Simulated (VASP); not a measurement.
Given:

```xyz
2
Lattice="1.8250 -3.1610 0.0000 1.8250 3.1610 0.0000 0.0000 0.0000 5.7300" Properties=species:S:1:pos:R:3 pbc="T T T"
Y      1.8250     1.0537     1.4325
Y      1.8250    -1.0537     4.2975
```

Method: TPSS meta-GGA, VASP's PBE PAW potentials (set 64) (plane waves; VASP 6.6.1). Settings: 520 eV cut-off, 10×10×6 Γ-centred mesh, first-order Methfessel-Paxton smearing of 0.10 eV, potentials Y_sv.

Energy and stress use the plane-wave basis of the starting cell.

Q: The ions, cell shape and volume are relaxed. What does this cell relax into?

A: 
```xyz
2
Lattice="1.8199 -3.1522 0.0000 1.8199 3.1522 0.0000 0.0000 0.0000 5.6230" Properties=species:S:1:pos:R:3 pbc="T T T"
Y      1.8199     1.0507     1.4058
Y      1.8199    -1.0507     4.2173
```
Space group P6_3/mmc (194), at a tolerance of 0.03 Å.

Q: How does the volume change from the first to the last step?

A: The volume changes by -2.4 %, in 6 ionic steps.

```
step  E(σ→0) (eV)  max force (eV/Å)  pressure (GPa)  volume (Å³)
----  -----------  ----------------  --------------  -----------
1        -30.2373             0.000           -2.64        66.11
2        -30.2153             0.000            2.61        61.03
3        -30.2419             0.000            0.06        64.46
4        -30.2419             0.000            0.10        64.40
5        -30.2430             0.000            0.03        64.47
6        -30.2432             0.000            0.00        64.51
```

Self-consistency wasn't reached within the 100 electronic iterations allowed at some point of this run. The pressure of step 1 is too large in size to fit the other rows, so don't rely on that step's energy and pressure.

This is elemental Y in the hcp structure. Symmetry was kept, so distortions that lower it aren't found.
